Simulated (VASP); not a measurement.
All values below come from PBE GGA, VASP's PBE PAW potentials (set 64) (plane waves; VASP).

VASP input:

**POSCAR**
```
Pt(210) slab
1
    4.8582241948     0.0000000000     0.0000000000
    3.2388164672     3.6211063951     0.0000000000
    0.0000000000     0.0000000000    25.8226242906
Pt
12
Direct
  0.3459996558   0.3459996558   0.3184984626
  0.6514761196   0.6514761196   0.3427161350
  0.9578298281   0.9578298281   0.3764394877
  0.2486729487   0.2486729487   0.4158088576
  0.5472058465   0.5472058465   0.4476606520
  0.8499724855   0.8499724855   0.4832648803
  0.1500275145   0.1500275145   0.5167351197
  0.4527941535   0.4527941535   0.5523393480
  0.7513270513   0.7513270513   0.5841911424
  0.0421701719   0.0421701719   0.6235605123
  0.3485238804   0.3485238804   0.6572838650
  0.6540003442   0.6540003442   0.6815015374
```

KPOINTS:
```
Automatic mesh
0
Gamma
8 8 1
0 0 0
```

**INCAR**
```
# general
SYSTEM =Pt(210) slab
PREC   =Normal
ENCUT  =400   # plane-wave cut-off (eV)
LREAL  =.False.
LASPH  =.True.   # aspherical one-centre terms

# electronic loop
EDIFF  =1E-6
NELM   =100   # most electronic steps
NELMIN =4
ALGO   =Normal   # blocked Davidson
LMAXMIX=6   # l cut-off of mixed one-centre charges

# smearing
ISMEAR =1   # Methfessel-Paxton
SIGMA  =0.1

# functional
GGA    =PE   # PBE

# output
LWAVE  =.False.
LCHARG =.False.
LORBIT =11   # lm-projected
LVHAR  =.True.

# other
LDIPOL =.True.
IDIPOL =3
DIPOL  =0.5 0.5 0.5
```

POTCAR, in this order: Pt (PBE.64 set). Program: vasp_std. Read from the step before: WAVECAR.

Question: What will the output report for the number of irreducible k-points (NKPTS), largest plane-wave count, number of space-group operations, FFT grid (NGX, NGY, NGZ)?

Answer: 
```json
{
 "number of irreducible k-points (NKPTS)": "21",
 "largest_plane_wave_count": "8356",
 "number_of_space_group_operations": "4",
 "FFT grid (NGX, NGY, NGZ)": "24 × 24 × 126"
}
```

The cell is a thin slab with vacuum, built from Pt (fcc): (210) face.
